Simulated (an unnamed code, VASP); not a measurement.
# B3As3H4 (armchair BAs ribbon N=3 H edges): VASP beside the unnamed code, part 2 of 2

Aim: how closely do two programs agree when they are given the same cell, functional and k mesh? The cell is taken from a series of runs on this material, whose earlier steps may have relaxed, scaled, displaced or heated it; both programs get it as it stands. Other levels of theory on this material are compared in a session of their own.

VASP 6.6.1 and the unnamed code.

So far: The starting structure; VASP: single point, r2SCAN; the unnamed code: single point, r2SCAN; Comparison.

**5. VASP: single point, PBE, spin-orbit coupling**

Level of this step: PBE, spin-orbit coupling; plane waves and PAW (B, As, H) (VASP).

A single point takes one fixed geometry, so differences don't come from the geometry; what else differs is listed under the comparison.

The input, INCAR:

```
SYSTEM = B3As3H4
PREC = Accurate
ENCUT = 420
EDIFF = 1E-06
NELM = 200
ISMEAR = -1
SIGMA = 0.05
LREAL = .FALSE.
ALGO = Normal
GGA = PE
LNONCOLLINEAR = .TRUE.
MAGMOM = 0 0 0 0 0 0 0 0 0 0 0 0 0 0 0 0 0 0 0 0 0 0 0 0 0 0 0 0 0 0
NBANDS = 48
GGA_COMPAT = .FALSE.
LASPH = .TRUE.
LSORBIT = .TRUE.
LORBIT = 11
LWAVE = .FALSE.
LCHARG = .FALSE.
ISIF = 2
EFERMI = MIDGAP
KPAR = 2
```

The input, POSCAR:

```
B3As3H4
1.0
   12.9930000000      0.0000000000      0.0000000000
    0.0000000000      7.0000000000      0.0000000000
    0.0000000000      0.0000000000      5.9140757994
B As H
3 3 4
Direct
    0.3698143410      0.5000000000      0.0019544290
    0.6301776390      0.5000000000      0.0019544290
    0.4999959900      0.5000000000      0.5066571100
    0.3757666490      0.5000000000      0.3259623730
    0.6242253310      0.5000000000      0.3259623730
    0.4999959900      0.5000000000      0.8409192620
    0.2759605020      0.5000000000      0.4542428860
    0.7240314780      0.5000000000      0.4542428860
    0.2887487650      0.5000000000      0.9071473630
    0.7112432150      0.5000000000      0.9071473630
```

The input, KPOINTS:

```
Automatic mesh
0
Gamma
1 1 9
0 0 0
```

Potentials, in the order of the species: B, As and H (PBE family, release 64).

Run with:

```bash
mpirun -np 2 vasp_ncl
```

Numbers of over 12 decimals in the logs are rounded to 6 here.

The program printed:

```text
[banner, memory and clock lines left out]
running    2 mpi-ranks, on    1 nodes
[...]
LDA part: xc-table for (Slater+PW92), standard interpolation
 POSCAR, INCAR and KPOINTS ok, starting setup
[...]
entering main loop
       N       E                     dE             d eps       ncg     rms          rms(c)
DAV:   1     0.152530036688E+03    0.15253E+03   -0.75085E+03   864   0.678E+02
DAV:   2    -0.216499175015E+02   -0.17418E+03   -0.16683E+03  1256   0.148E+02
DAV:   3    -0.476724598232E+02   -0.26023E+02   -0.25876E+02  1104   0.633E+01
DAV:   4    -0.484307290030E+02   -0.75827E+00   -0.75587E+00  1136   0.125E+01
[...]
DAV:  22    -0.446681684991E+02   -0.16843E-05   -0.74011E-08   696   0.960E-04    0.275E-04
DAV:  23    -0.446681709873E+02   -0.24882E-05   -0.16813E-07   712   0.130E-03    0.147E-04
DAV:  24    -0.446681714647E+02   -0.47738E-06   -0.30419E-08   768   0.553E-04
   1 F= -.44668171E+02 E0= -.44668171E+02  d E =-.388451E-06  mag=     0.0000     0.0000    -0.0000
```

Parts of OUTCAR (step 5):

```text
  Total        0.4591991      0.6803339      0.4876017      0.0000000      0.0000000      0.0000000
  in kB        1.3677831      2.0264613      1.4523839      0.0000000      0.0000000      0.0000000
  external PRESSURE =       1.6155428 kB  Pullay stress =       0.0000000 kB

 POSITION                                       TOTAL-FORCE (eV/Angst)
 -----------------------------------------------------------------------------------
      4.80500      3.50000      0.01156        -0.044719      0.000000     -0.038378
      8.18790      3.50000      0.01156         0.044719      0.000000     -0.038378
      6.49645      3.50000      2.99641         0.000000      0.000000      0.015055
      4.88234      3.50000      1.92777         0.027895      0.000000     -0.009984
      8.11056      3.50000      1.92777        -0.027895      0.000000     -0.009984
      6.49645      3.50000      4.97326         0.000000      0.000000     -0.000813
      3.58555      3.50000      2.68643        -0.082874      0.000000      0.047766
      9.40734      3.50000      2.68643         0.082874      0.000000      0.047766
      3.75171      3.50000      5.36494        -0.017972      0.000000     -0.006525
      9.24118      3.50000      5.36494         0.017972      0.000000     -0.006525
 -----------------------------------------------------------------------------------
    total drift:                                0.000000     -0.000000      0.000686

  FREE ENERGIE OF THE ION-ELECTRON SYSTEM (eV)
  ---------------------------------------------------
  free  energy   TOTEN  =       -44.6681714647 eV

  energy  without entropy=      -44.6681710762  energy(sigma->0) =      -44.66817127

 magnetization (x)
# of ion       s       p       d       tot
------------------------------------------
    1        0.000   0.000   0.000   0.000
    2        0.000   0.000   0.000   0.000
    3        0.000   0.000   0.000   0.000
    4        0.000   0.000   0.000   0.000
    5        0.000   0.000   0.000   0.000
    6        0.000   0.000   0.000   0.000
    7        0.000   0.000   0.000   0.000
    8        0.000   0.000   0.000   0.000
    9        0.000   0.000   0.000   0.000
   10        0.000   0.000   0.000   0.000
--------------------------------------------------
tot          0.000   0.000   0.000   0.000

 magnetization (y)
# of ion       s       p       d       tot
------------------------------------------
    1        0.000   0.000   0.000   0.000
    2       -0.000  -0.000   0.000  -0.000
    3        0.000   0.000   0.000   0.000
    4       -0.000  -0.000  -0.000  -0.000
    5        0.000   0.000   0.000   0.000
    6        0.000   0.000   0.000   0.000
    7       -0.000  -0.000   0.000  -0.000
    8        0.000   0.000   0.000   0.000
    9       -0.000   0.000   0.000  -0.000
   10        0.000  -0.000   0.000   0.000
--------------------------------------------------
tot          0.000  -0.000   0.000  -0.000

 magnetization (z)
# of ion       s       p       d       tot
------------------------------------------
    1        0.000   0.000   0.000   0.000
    2        0.000   0.000   0.000   0.000
    3        0.000   0.000   0.000   0.000
    4        0.000   0.000   0.000   0.000
    5        0.000   0.000   0.000   0.000
    6        0.000   0.000   0.000   0.000
    7        0.000   0.000   0.000   0.000
    8        0.000   0.000   0.000   0.000
    9        0.000   0.000   0.000   0.000
   10        0.000   0.000   0.000   0.000
--------------------------------------------------
tot          0.000   0.000   0.000   0.000

[... 3 further parts left out ...]
[key lines of the parts left out:]
E-fermi :  -2.4638
```

**6. The unnamed code: single point, PBE, spin-orbit coupling**

The same cell, functional, mesh and smearing now go to the unnamed code, which takes its cutoff from its data sets.

The cell is taken from a series of runs on this material, whose earlier steps may have relaxed, scaled, displaced or heated it; both programs get it as it stands.

The input, input.yaml:

```yaml
crystal:
  lattice:
    - [12.993, 0.0, 0.0]
    - [0.0, 7.0, 0.0]
    - [0.0, 0.0, 5.9140757994]
  atoms:
    - { symbol: B, position: [0.369814341, 0.5, 0.001954429] }
    - { symbol: B, position: [0.630177639, 0.5, 0.001954429] }
    - { symbol: As, position: [0.375766649, 0.5, 0.325962373] }
    - { symbol: As, position: [0.624225331, 0.5, 0.325962373] }
    - { symbol: H, position: [0.275960502, 0.5, 0.454242886] }
    - { symbol: H, position: [0.724031478, 0.5, 0.454242886] }
    - { symbol: B, position: [0.49999599, 0.5, 0.50665711] }
    - { symbol: As, position: [0.49999599, 0.5, 0.840919262] }
    - { symbol: H, position: [0.288748765, 0.5, 0.907147363] }
    - { symbol: H, position: [0.711243215, 0.5, 0.907147363] }
kpoints:
  mp_grid: { grid: [1, 1, 9] }
  band_path: { path: ["Γ", Z], npoints: 50 }
scf:
  occupations: { method: fermi_dirac, width: 0.05 }
hamiltonian:
  xc: pbe
  pseudopotentials: { kind: paw_fr }
magnetization:
  noncollinear: true
  spin_orbit: true
```

Run with:

```bash
dft run input.yaml --threads 8 --pin off --max-ram 16384MiB --backend cpu --events-out ev --progress --plain --runs-dir out
```

The program printed:

```text
[...]
non-collinear run that drives no moment, with spin-orbit: no starting moment large enough to seed its density (crystal.atoms[].spin), no starting occupations that ask for one, no magnetisation constraint and no magnetic field, so the semilocal B_xc is pinned to zero
Crystal: 10 atoms, lattice volume = 537.891 Å³
Basis set: ecut = 420 eV, 10559 PW (Γ)
[...]
k-point 0: bands = [... 54 lower, -3.3038, -3.3038, -2.3723, -2.3723, -1.0014, -1.0014, 0.3564, 0.3564, ... 16 higher]
  k-point 1: bands = [... 54 lower, -3.2898, -3.2898, -2.6321, -2.6321, -0.7162, -0.7162, 0.2877, 0.2877, ... 16 higher]
  k-point 2: bands = [... 54 lower, -3.2531, -3.2531, -3.1216, -3.1216, -0.1535, -0.1535, 0.1224, 0.1224, ... 16 higher]
  k-point 4: bands = [... 54 lower, -4.0385, -4.0385, -3.1786, -3.1786, -0.1636, -0.1636, 0.8335, 0.8335, ... 16 higher]
[key lines of the parts left out:]
SCF converged after 9 iterations
Magnetization: |M| = 0.0000 μB,  M = (+0.0000, +0.0000, +0.0000) μB
Free energy (F): -15097.085957 eV
Fermi energy:    -1.686726 eV
```

It took 19 s on 8 threads of AMD EPYC 9R45 (Zen 5), shared host; peak memory 4.9 GiB.

**7. Differences**

What differs besides the data sets and the points named for the pairs above, as far as they apply: spin-orbit coupling enters by fully relativistic files in the unnamed code and inside the spheres in VASP; the data sets hold 58 valence electrons in the unnamed code (on its fully relativistic PAW (standard-fr) files) and 28 in VASP. Total energies have different zeros and are not compared.

Both answers:

```csv
quantity,unnamed code,VASP,difference
gap on the k mesh (eV),1.371,1.365,+0.006
```

A gap on the mesh is an upper bound, since the band edges may lie between its points.

**8. Summary of results**

```yaml
difference_in_gap_on_the_k_mesh_single_point_r2scan: -0.0041 eV
difference_in_gap_on_the_k_mesh_single_point_pbe_spin_orbit_coupling: 0.0058 eV
```

The difference in gap on the k mesh is 0.0058 eV (single point, PBE, spin-orbit coupling), within the 0.08 eV picked in this series as the mark of a large difference. The data sets hold unlike numbers of valence electrons (58 in the unnamed code and 28 in VASP), so part of the differences may come from the potentials. 5 further pairs of this series are not shown here. How closely two codes agree says nothing of how well the functional describes the real material.

[Lines on the potential files, build, host, timing and source positions are cut from VASP's logs without a mark.]

[Logs are printed without paths, hosts, clocks, repeated set-up lines and the standing remarks that a program may print on its own settings, such as how far it seeks lower states.]

[Hosts, paths, dates, database ids (printed as entryN), source tags and the programs' standing remarks are cut or masked in the printed files.]

[VASP runs that did not converge can be left out without a line of their own.]
